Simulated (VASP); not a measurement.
These are r2SCAN meta-GGA, VASP's PBE PAW potentials (set 64) (plane waves; VASP) values and carry that method's errors.

VASP ran on this input.

**KPOINTS**
```
Automatic
0
Gamma
  6 6 4
```

POSCAR:
```
PtSe2
5.7057430
  0.3291116694  -0.5667753153   0.0000000000
  0.3234602306   0.5635124558   0.0000000000
  0.0000000000   0.0000000000   0.9999999919
Pt Se
1 2
Direct
  0.0000000000   0.0000000000   0.0000000000
  0.3333330000   0.6666670000   0.2291738785
  0.6666670000   0.3333330000   0.7708261215
```

### INCAR
```
SYSTEM  =  PtSe2
PREC  =  Accurate; ENCUT  =  480; LREAL  =  .FALSE.
LASPH  =  .TRUE.
EDIFF  =  1E-7; NELM  =  100; ALGO  =  Normal
LMAXMIX  =  6; LMIXTAU  =  .TRUE.
ISMEAR  =  0; SIGMA  =  0.05
METAGGA  =  R2SCAN
ISIF  =  2
LWAVE  =  .FALSE.; LCHARG  =  .FALSE.
```

POTCAR, in this order: Pt Se (PBE.64 set). Program: vasp_std.

Output of the run:

**OSZICAR**
```
       N       E                     dE             d eps       ncg     rms          rms(c)
DAV:   1     0.443489284658E+02    0.44349E+02   -0.98178E+03  2304   0.122E+03
DAV:   2    -0.824643747218E+02   -0.12681E+03   -0.12368E+03  2938   0.233E+02
DAV:   3    -0.875984632956E+02   -0.51341E+01   -0.51061E+01  2798   0.508E+01
DAV:   4    -0.876432692035E+02   -0.44806E-01   -0.44795E-01  2798   0.503E+00
DAV:   5    -0.876438632469E+02   -0.59404E-03   -0.59403E-03  2882   0.548E-01    0.132E+01
DAV:   6    -0.831180923123E+02    0.45258E+01   -0.83667E+00  2434   0.301E+01    0.866E+00
DAV:   7    -0.812797800519E+02    0.18383E+01   -0.13230E+00  2294   0.131E+01    0.440E+00
DAV:   8    -0.814251535574E+02   -0.14537E+00   -0.41247E-01  2434   0.467E+00    0.111E+00
DAV:   9    -0.814702173988E+02   -0.45064E-01   -0.77472E-02  2385   0.308E+00    0.238E-01
DAV:  10    -0.814921929027E+02   -0.21976E-01   -0.30220E-02  2427   0.164E+00    0.159E-01
DAV:  11    -0.814904976474E+02    0.16953E-02   -0.65933E-03  2343   0.100E+00    0.125E-01
DAV:  12    -0.814925093833E+02   -0.20117E-02   -0.56570E-03  2315   0.918E-01    0.765E-02
DAV:  13    -0.814946890390E+02   -0.21797E-02   -0.73049E-04  2728   0.317E-01    0.242E-02
DAV:  14    -0.814948284011E+02   -0.13936E-03   -0.13554E-04  2385   0.136E-01    0.971E-03
DAV:  15    -0.814949068177E+02   -0.78417E-04   -0.51250E-05  2448   0.770E-02    0.280E-03
DAV:  16    -0.814949073048E+02   -0.48718E-06   -0.31832E-06  2707   0.183E-02    0.175E-03
DAV:  17    -0.814949086462E+02   -0.13414E-05   -0.52039E-07  2665   0.787E-03    0.744E-04
DAV:  18    -0.814949089115E+02   -0.26533E-06   -0.22228E-07  1956   0.548E-03    0.520E-04
DAV:  19    -0.814949089800E+02   -0.68482E-07   -0.27919E-08  1266   0.159E-03
   1 F= -.81494909E+02 E0= -.81494909E+02  d E =-.365617E-16
```

OUTCAR:
```
------------------------ aborting loop because EDIFF is reached ----------------------------------------
  FORCE on cell =-STRESS in cart. coord.  units (eV):
  Direction    XX          YY          ZZ          XY          YZ          ZX
  --------------------------------------------------------------------------------------
  Total        0.0349479      0.0321845      0.0625622      0.2996131      0.0023047      0.1699695
  in kB        0.8173687      0.7527396      1.4632192      7.0074214      0.0539031      3.9752870
  external PRESSURE =       1.0111092 kB  Pullay stress =       0.0000000 kB
  volume of cell :       68.50
      direct lattice vectors                 reciprocal lattice vectors
     1.877826604 -3.233874288  0.000000000     0.267802588 -0.153720625  0.000000000
     1.845580946  3.215257250  0.000000000     0.269353223  0.156406404  0.000000000
     0.000000000  0.000000000  5.705742953     0.000000000  0.000000000  0.175262014
 POSITION                                       TOTAL-FORCE (eV/Angst)
 -----------------------------------------------------------------------------------
      0.00000      0.00000      0.00000         0.000000      0.000000      0.000000
      1.85633      1.06555      1.30761         0.056841      0.000881      0.003659
      1.86708     -1.08417      4.39814        -0.056841     -0.000881     -0.003659
 -----------------------------------------------------------------------------------
    total drift:                               -0.000000     -0.000000      0.000000
  FREE ENERGIE OF THE ION-ELECTRON SYSTEM (eV)
  ---------------------------------------------------
  free  energy   TOTEN  =       -81.4949089800 eV

  energy  without entropy=      -81.4949089800  energy(sigma->0) =      -81.49490898
```
(Selected blocks of OUTCAR.)

The compound is PtSe2 in the 1T layered structure. This cell was sheared in the layer plane on purpose. Its starting geometry came from PBE, which lacks dispersion and leaves the layers too far apart, so the long c axis is neither the real spacing nor part of the applied strain.
